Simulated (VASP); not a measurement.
A VASP calculation is set up with these files.

**POSCAR**
```
ZrS2
1
    1.8666000000    -3.2330460000     0.0000000000
    1.8666000000     3.2330460000     0.0000000000
    0.0000000000     0.0000000000     5.9364000000
Zr S
1 2
Direct
  0.0000000000   0.0000000000   0.0000000000
  0.3333330000   0.6666670000   0.2500000000
  0.6666670000   0.3333330000   0.7500000000
```

### INCAR
```
SYSTEM = ZrS2
PREC = Accurate
ENCUT = 400
EDIFF = 1E-6
NELM = 100
ALGO = Normal
LREAL = .FALSE.
LASPH = .TRUE.
ISMEAR = 0
SIGMA = 0.05
GGA = PE
LMAXMIX = 4
LWAVE = .FALSE.
LCHARG = .FALSE.
ISIF = 2
```

File KPOINTS:
```
Automatic mesh
0
Monkhorst-Pack
5 4 1
0 0 0
```

POTCAR, in this order: Zr_sv S (PBE.64 set). Program: vasp_std.

The resulting files:

File standard output:
```
 POSCAR found type information on POSCAR ZrS
 POSCAR found :  2 types and       3 ions
 Reading from existing POTCAR
 Reading from existing POTCAR
 LDA part: xc-table for (Slater+PW92), standard interpolation

 -----------------------------------------------------------------------------
|                                                                             |
|           W    W    AA    RRRRR   N    N  II  N    N   GGGG   !!!           |
|           W    W   A  A   R    R  NN   N  II  NN   N  G    G  !!!           |
|           W    W  A    A  R    R  N N  N  II  N N  N  G       !!!           |
|           W WW W  AAAAAA  RRRRR   N  N N  II  N  N N  G  GGG   !            |
|           WW  WW  A    A  R   R   N   NN  II  N   NN  G    G                |
|           W    W  A    A  R    R  N    N  II  N    N   GGGG   !!!           |
|                                                                             |
|     Your reciprocal lattice and k-lattice belong to different lattice       |
|     classes:                                                                |
|                                                                             |
|        The reciprocal lattice is hexagonal,                                 |
|        whereas your k-lattice is simple monoclinic.                         |
|                                                                             |
|     Results are often still useful ...                                      |
|                                                                             |
 -----------------------------------------------------------------------------

 POSCAR, INCAR and KPOINTS ok, starting setup
 WAVECAR not read
 entering main loop
       N       E                     dE             d eps       ncg     rms          rms(c)
DAV:   1     0.149799565691E+03    0.14980E+03   -0.10431E+04   320   0.112E+03
DAV:   2    -0.156168044479E+02   -0.16542E+03   -0.16299E+03   424   0.286E+02
DAV:   3    -0.236641724145E+02   -0.80474E+01   -0.80333E+01   584   0.603E+01
DAV:   4    -0.238185118658E+02   -0.15434E+00   -0.15432E+00   456   0.785E+00
DAV:   5    -0.238255042195E+02   -0.69924E-02   -0.69923E-02   536   0.109E+00    0.147E+01
DAV:   6    -0.215698341253E+02    0.22557E+01   -0.97844E+00   360   0.168E+01    0.761E+00
DAV:   7    -0.215170474569E+02    0.52787E-01   -0.64754E-01   528   0.486E+00    0.360E+00
DAV:   8    -0.215169081046E+02    0.13935E-03   -0.92688E-02   472   0.207E+00    0.676E-01
DAV:   9    -0.215183893853E+02   -0.14813E-02   -0.10765E-02   472   0.734E-01    0.448E-01
DAV:  10    -0.215186849369E+02   -0.29555E-03   -0.14210E-03   448   0.289E-01    0.145E-01
DAV:  11    -0.215187024976E+02   -0.17561E-04   -0.14607E-04   376   0.757E-02    0.502E-02
DAV:  12    -0.215187244306E+02   -0.21933E-04   -0.50775E-05   440   0.489E-02    0.253E-02
DAV:  13    -0.215187250854E+02   -0.65478E-06   -0.15843E-06   424   0.841E-03
   1 F= -.21518725E+02 E0= -.21518725E+02  d E =-.223191E-19
```

**OUTCAR**
```
------------------------ aborting loop because EDIFF is reached ----------------------------------------
  FORCE on cell =-STRESS in cart. coord.  units (eV):
  Direction    XX          YY          ZZ          XY          YZ          ZX
  --------------------------------------------------------------------------------------
  Total       -1.8226476     -1.8226476     -2.5517347      0.0000000     -0.0000000     -0.0000000
  in kB      -40.7565112    -40.7565102    -57.0597421      0.0000000     -0.0000000     -0.0000000
  external PRESSURE =     -46.1909212 kB  Pullay stress =       0.0000000 kB
  volume of cell :       71.65
      direct lattice vectors                 reciprocal lattice vectors
     1.866600000 -3.233046000  0.000000000     0.267866710 -0.154652919  0.000000000
     1.866600000  3.233046000  0.000000000     0.267866710  0.154652919  0.000000000
     0.000000000  0.000000000  5.936400000     0.000000000  0.000000000  0.168452261
 POSITION                                       TOTAL-FORCE (eV/Angst)
 -----------------------------------------------------------------------------------
      0.00000      0.00000      0.00000        -0.000000     -0.000000      0.000000
      1.86660      1.07768      1.48410         0.000000     -0.000000     -0.625863
      1.86660     -1.07768      4.45230         0.000000      0.000000      0.625863
 -----------------------------------------------------------------------------------
    total drift:                               -0.000000     -0.000000      0.000000
  FREE ENERGIE OF THE ION-ELECTRON SYSTEM (eV)
  ---------------------------------------------------
  free  energy   TOTEN  =       -21.5187250854 eV

  energy  without entropy=      -21.5187250854  energy(sigma->0) =      -21.51872509
```
(Selected blocks of OUTCAR.)

**Question.** From input and log, find the fault in this run and mend it.

**Answer.** The cause: the mesh has unequal divisions along equivalent axes and breaks the lattice's symmetry. The run ends without an error. Against the sound run, the energy per atom (σ→0) decreases by 0.058 eV/atom; the pressure falls by 1.02 GPa; the largest force decreases by 0.051 eV/Å. To mend it, correct KPOINTS.
File KPOINTS:
```
Automatic mesh
0
Gamma
5 5 3
0 0 0
```
The mended run (PBE GGA, plane waves, VASP's PBE PAW potentials (set 64)) converges, and its OSZICAR ends with
```
   1 F= -.21343262E+02 E0= -.21343262E+02  d E =-.653029E-21
```

The compound is ZrS2 in the 1T layered structure. The cell was not relaxed at this level.
